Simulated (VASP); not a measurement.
ErO:

```
CELL_PARAMETERS angstrom
2.74429 0.00000 0.00000
0.00000 2.74429 0.00000
0.00000 0.00000 2.74429
ATOMIC_POSITIONS crystal
Er 0.00000 0.00000 0.00000
O 0.50000 0.50000 0.50000
```

The cell comes from a database or a generator and needn't be the stable form of this composition.

Base run:

* Program: VASP 6.6.1
* Functional: PBEsol
* Potentials or basis: VASP PAW PBE potentials, release 64 (Er, O)
* Cutoff: 520 eV
* k mesh: 7 × 7 × 7
* Occupations: gaussian, width 0.05 eV
* Spin: collinear spin, ferromagnetic start
* Starting moments: [3.0, 0.0] μB
* Fixed moment: 4 μB
* Hubbard terms: Er f U = 7 eV

Its results: pressure 49.2 GPa; site moments Er +3.68; O -0.01 μB.

Task: The run is repeated on the same cell with these changes: fixed moment from 4 μB to 2 μB; hubbard terms from Er f U = 7 eV to Er f U = 2 eV. What comes out?

Result: Pressure 40.1 GPa; site moments Er +2.06; O +0.02 μB.

Caveats: the magnetic or orbital state may not be the lowest; the pressure on the cell as given is tens of GPa; the PAW data sets were made with another functional, which shifts forces and pressure a little; the total moment is fixed, so each spin has its own Fermi level.

Of two timed runs behind this (PBEsol+U single point; inputs of 2 atoms), the shorter took 22 s of wall time and the longer 31 s, on one MPI rank of Intel Xeon 6975P-C (Granite Rapids). Launch command: `mpirun -np 1 vasp_std > vasp.out`. The hosts were shared with other jobs.
